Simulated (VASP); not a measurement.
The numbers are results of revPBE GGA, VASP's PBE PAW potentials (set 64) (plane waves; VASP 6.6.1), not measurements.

A VASP calculation is set up with these files.

**KPOINTS**
```
Automatic
0
Gamma
  5 5 5
```

POSCAR:
```
K2S
1
    0.0000000000     3.7956527970     3.7956527970
    3.7956527970     0.0000000000     3.7956527970
    3.7956527970     3.7956527970     0.0000000000
K S
2 1
Direct
  0.2500000000   0.2500000000   0.2500000000
  0.7500000000   0.7500000000   0.7500000000
  0.0000000000   0.0000000000   0.0000000000
```

**INCAR**
```
! general
SYSTEM = K2S
PREC   = Accurate
ENCUT  = 520
LREAL  = .FALSE.   ! projection in real space or not
LASPH  = .TRUE.   ! aspherical one-centre terms

! electronic loop
EDIFF  = 1E-7   ! SCF stop (eV)
NELM   = 100
ALGO   = Normal

! smearing
ISMEAR = 0   ! Gaussian
SIGMA  = 0.05   ! width (eV)

! functional
GGA    = RE   ! revPBE

! ions
ISIF   = 2

! output
LWAVE  = .FALSE.
LCHARG = .FALSE.
```

POTCAR, in this order: K_sv S (PBE.64 set). Program: vasp_std.

Problem. What will the output report for the number of irreducible k-points (NKPTS), largest plane-wave count, number of space-group operations, FFT grid (NGX, NGY, NGZ)?

Solution. 
```
Quantity                                      Result
--------------------------------------  ------------
number of irreducible k-points (NKPTS)            10
largest plane-wave count                        2961
number of space-group operations                  48
FFT grid (NGX, NGY, NGZ)                40 × 40 × 40
```

The compound is K2S in the antifluorite structure. It was relaxed first, which changed the volume by +8 %.
